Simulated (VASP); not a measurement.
The cell holds one TiO2 (rutile) (110) slab, with vacuum along c, ions free to move until forces fall under 0.03 eV/Å, no reconstruction beyond this cell, dipole correction on. Ionisation potential and electron affinity count from the cell's own band edges, surface states included.

```yaml
crystal:
  lattice:
    - [2.94305, 0.00000, 0.00000]
    - [0.00000, 6.49731, 0.00000]
    - [0.00000, 0.00000, 24.76000]
  atoms:
    - { symbol: O, position: [0.00000, 0.50000, 0.31980] }
    - { symbol: O, position: [0.00000, 0.00000, 0.44806] }
    - { symbol: O, position: [0.50000, 0.81399, 0.36176] }
    - { symbol: O, position: [0.50000, 0.18601, 0.36176] }
    - { symbol: O, position: [0.00000, 0.50000, 0.42215] }
    - { symbol: O, position: [0.00000, 0.50000, 0.57785] }
    - { symbol: O, position: [0.50000, 0.29527, 0.50000] }
    - { symbol: O, position: [0.50000, 0.70473, 0.50000] }
    - { symbol: O, position: [0.00000, 0.00000, 0.55194] }
    - { symbol: O, position: [0.50000, 0.81399, 0.63824] }
    - { symbol: O, position: [0.50000, 0.18601, 0.63824] }
    - { symbol: O, position: [0.00000, 0.50000, 0.68020] }
    - { symbol: Ti, position: [0.00000, 0.00000, 0.37381] }
    - { symbol: Ti, position: [0.50000, 0.50000, 0.36353] }
    - { symbol: Ti, position: [0.00000, 0.50000, 0.50000] }
    - { symbol: Ti, position: [0.50000, 0.00000, 0.50000] }
    - { symbol: Ti, position: [0.00000, 0.00000, 0.62619] }
    - { symbol: Ti, position: [0.50000, 0.50000, 0.63647] }
```

Method: PBEsol GGA, VASP's PBE PAW potentials (set 64) (plane waves; VASP 6.6.1). Settings: 450 eV cut-off, 7×3×1 Γ-centred mesh, Gaussian smearing of 0.050 eV, potentials O Ti_sv.

```json
{
 "surface_energy": "0.85 J/m²",
 "ionisation_potential": "7.44 eV",
 "electron_affinity": "6.04 eV",
 "band gap (on the k-mesh)": "1.41 eV"
}
```

The slab is only three O–Ti–O layers thick. On rutile (110), surface energy and band edges swing between odd and even numbers of layers, so these values belong to this thickness and are rough for a thick crystal's surface.
